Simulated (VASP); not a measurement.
Computed with PBE GGA, VASP's PBE PAW potentials (set 64) (plane waves; VASP).

The input files of a VASP run:

**POSCAR**
```
ZrC
1
    0.0000000000     2.3331060000     2.3331060000
    2.3331060000     0.0000000000     2.3331060000
    2.3331060000     2.3331060000     0.0000000000
Zr C
1 1
Direct
  0.0000000000   0.0000000000   0.0000000000
  0.5000000000   0.5000000000   0.5000000000
```

File KPOINTS:
```
Automatic mesh
0
Gamma
10 10 10
0 0 0
```

**INCAR**
```
LASPH = .TRUE.   ! aspherical one-centre terms
GGA = PE   ! PBE
ISIF = 2   ! forces and stress, cell fixed
ENCUT = 400   ! plane-wave cut-off (eV)
LWAVE = .FALSE.
PREC = Accurate
LMAXMIX = 4   ! l cut-off of mixed one-centre charges
ALGO = Normal
ISMEAR = 1
LREAL = .FALSE.
NELM = 100
LCHARG = .FALSE.
SIGMA = 0.2   ! width (eV)
SYSTEM = ZrC
EDIFF = 1E-6
```

POTCAR, in this order: Zr_sv C (PBE.64 set). Program: vasp_std.

Output of the run:

OUTCAR:
```
 ion  position               nearest neighbor table
   1  0.000  0.000  0.000-   2 2.33   2 2.33   2 2.33   2 2.33   2 2.33   2 2.33
   2  0.500  0.500  0.500-   1 2.33   1 2.33   1 2.33   1 2.33   1 2.33   1 2.33
  LATTYP: Found a face centered cubic cell.
 ALAT       =     4.6662120000
 Subroutine PRICEL returns:
 Original cell was already a primitive cell.
 Subroutine GETGRP returns: Found 48 space group operations
The static configuration has the point symmetry O_h .
The dynamic configuration has the point symmetry O_h .
 Subroutine INISYM returns: Found 48 space group operations
 Subroutine IBZKPT returns following result:
 Found     47 irreducible k-points:

 Following reciprocal coordinates:
            Coordinates               Weight
  0.000000  0.000000  0.000000      1.000000
  0.100000  0.000000  0.000000      8.000000
  0.200000  0.000000  0.000000      8.000000
  0.300000  0.000000  0.000000      8.000000
  0.400000  0.000000  0.000000      8.000000
  0.500000  0.000000  0.000000      4.000000
  0.100000  0.100000  0.000000      6.000000
  0.200000  0.100000  0.000000     24.000000
  0.300000  0.100000  0.000000     24.000000
...
```

### OSZICAR
```
       N       E                     dE             d eps       ncg     rms          rms(c)
DAV:   1     0.907626568645E+02    0.90763E+02   -0.77659E+03  1128   0.110E+03
DAV:   2    -0.181828325598E+02   -0.10895E+03   -0.10269E+03  1332   0.303E+02
DAV:   3    -0.226858366444E+02   -0.45030E+01   -0.44431E+01  1616   0.556E+01
DAV:   4    -0.228633788695E+02   -0.17754E+00   -0.17744E+00  1420   0.107E+01
DAV:   5    -0.228687496591E+02   -0.53708E-02   -0.53706E-02  1652   0.152E+00    0.221E+01
DAV:   6    -0.195716729916E+02    0.32971E+01   -0.15924E+01  1264   0.282E+01    0.854E+00
DAV:   7    -0.194592472184E+02    0.11243E+00   -0.68682E-01  1344   0.668E+00    0.620E+00
DAV:   8    -0.194537131289E+02    0.55341E-02   -0.12715E-01  1208   0.332E+00    0.150E+00
DAV:   9    -0.194493779137E+02    0.43352E-02   -0.29787E-02  1372   0.114E+00    0.456E-01
DAV:  10    -0.194497220035E+02   -0.34409E-03   -0.19366E-03  1332   0.553E-01    0.356E-01
DAV:  11    -0.194495240409E+02    0.19796E-03   -0.67488E-04  1260   0.199E-01    0.180E-02
DAV:  12    -0.194495205314E+02    0.35095E-05   -0.12881E-05  1656   0.371E-02    0.971E-03
DAV:  13    -0.194495200051E+02    0.52624E-06   -0.30264E-07   668   0.535E-03
   1 F= -.19449520E+02 E0= -.19449714E+02  d E =0.582936E-03
```

OUTCAR:
```
------------------------ aborting loop because EDIFF is reached ----------------------------------------
  FORCE on cell =-STRESS in cart. coord.  units (eV):
  Direction    XX          YY          ZZ          XY          YZ          ZX
  --------------------------------------------------------------------------------------
  Total        0.9029954      0.9029954      0.9029954      0.0000000     -0.0000000      0.0000000
  in kB       56.9590495     56.9590495     56.9590495      0.0000000     -0.0000000      0.0000000
  external PRESSURE =      56.9590495 kB  Pullay stress =       0.0000000 kB
  volume of cell :       25.40
      direct lattice vectors                 reciprocal lattice vectors
     0.000000000  2.333106000  2.333106000    -0.214306594  0.214306594  0.214306594
     2.333106000  0.000000000  2.333106000     0.214306594 -0.214306594  0.214306594
     2.333106000  2.333106000  0.000000000     0.214306594  0.214306594 -0.214306594
 POSITION                                       TOTAL-FORCE (eV/Angst)
 -----------------------------------------------------------------------------------
      0.00000      0.00000      0.00000        -0.000000      0.000000     -0.000000
      2.33311      2.33311      2.33311         0.000000     -0.000000      0.000000
 -----------------------------------------------------------------------------------
    total drift:                                0.000000     -0.000000     -0.000000
  FREE ENERGIE OF THE ION-ELECTRON SYSTEM (eV)
  ---------------------------------------------------
  free  energy   TOTEN  =       -19.4495200051 eV

  energy  without entropy=      -19.4501029410  energy(sigma->0) =      -19.44971432
```
(Selected blocks of OUTCAR.)

File OUTCAR:
```
 val. band max:        9.7970813206   @ k =   0.4000   0.4000   0.0000

 cond. band min:       9.9503350954   @ k =   0.5000   0.5000   0.0000


 Fermi energy:         9.8877638839

 k-point     1 :       0.0000    0.0000    0.0000
  band No.  band energies     occupation
      1     -38.1506      2.00000
      2     -15.8464      2.00000
      3     -15.8464      2.00000
      4     -15.8464      2.00000
      5      -1.5186      2.00000
      6      10.8106     -0.00000
      7      10.8106     -0.00000
      8      10.8106     -0.00000
      9      10.9703     -0.00000
     10      10.9703     -0.00000
     11      10.9703     -0.00000
     12      12.7452     -0.00000

 k-point     2 :       0.1000    0.0000    0.0000
  band No.  band energies     occupation
      1     -38.1401      2.00000
      2     -15.9420      2.00000
      3     -15.8547      2.00000
      4     -15.8547      2.00000
      5      -1.2852      2.00000
      6       9.4869      2.01577
      7       9.7805      1.77868
      8       9.7805      1.77868
      9      11.3517     -0.00000
     10      11.3517     -0.00000
     11      11.7989     -0.00000
     12      13.8750     -0.00000

 k-point     3 :       0.2000    0.0000    0.0000
  band No.  band energies     occupation
      1     -38.1122      2.00000
      2     -16.1838      2.00000
      3     -15.8761      2.00000
      4     -15.8761      2.00000
      5      -0.6447      2.00000
      6       7.8777      2.00000
      7       8.5660      2.00000
      8       8.5660      2.00000
      9      12.0227     -0.00000
     10      12.0227     -0.00000
     11      12.3850     -0.00000
     12      15.7985      0.00000

 k-point     4 :       0.3000    0.0000    0.0000
  band No.  band energies     occupation
      1     -38.0775      2.00000
      2     -16.4682      2.00000
      3     -15.9023      2.00000
      4     -15.9023      2.00000
      5       0.2495      2.00000
      6       6.3423      2.00000
...
```

At this cut-off the stress carries a Pulay error, which pulls relaxed volumes low.

The structure comes from a computed database's ZrC entry; how it stands against other phases isn't given here. The cell was scaled from that entry's and not relaxed; the positive pressure shows that it is compressed at this level.
